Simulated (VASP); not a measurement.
Consider the following.

```xyz
4
Lattice="1.7859 -3.0932 0.0000 1.7859 3.0932 0.0000 0.0000 0.0000 5.3043" Properties=species:S:1:pos:R:3 pbc="T T T"
Mn     0.0000     0.0000     2.6521
Mn     0.0000     0.0000     0.0000
As     1.7859     1.0311     1.3261
As     1.7859    -1.0311     3.9782
```
Starting moments (μB, in the order of the record's atoms Mn Mn As As): 2.4 2.4 -0.1 -0.1.

These are PBEsol GGA, VASP's PBE PAW potentials (set 64) (plane waves; VASP 6.6.1) values and carry that method's errors. Settings: 400 eV cut-off, 11×11×7 Γ-centred mesh, tetrahedra with Blöchl corrections, potentials Mn_pv As.

The job: MnAs (NiAs type), 4 atoms, PBEsol, static run, 400 eV, 11×11×7 Γ-centred mesh. Roughly how much core time does it take on a busy server core?

About 2 core-minutes (one run on a shared machine, a rough figure). It had 64 irreducible k-points, 24 bands, up to 1079 plane waves and 18 electronic steps.

The compound is MnAs in the NiAs type structure. It was relaxed first, which changed the volume by -14 %.
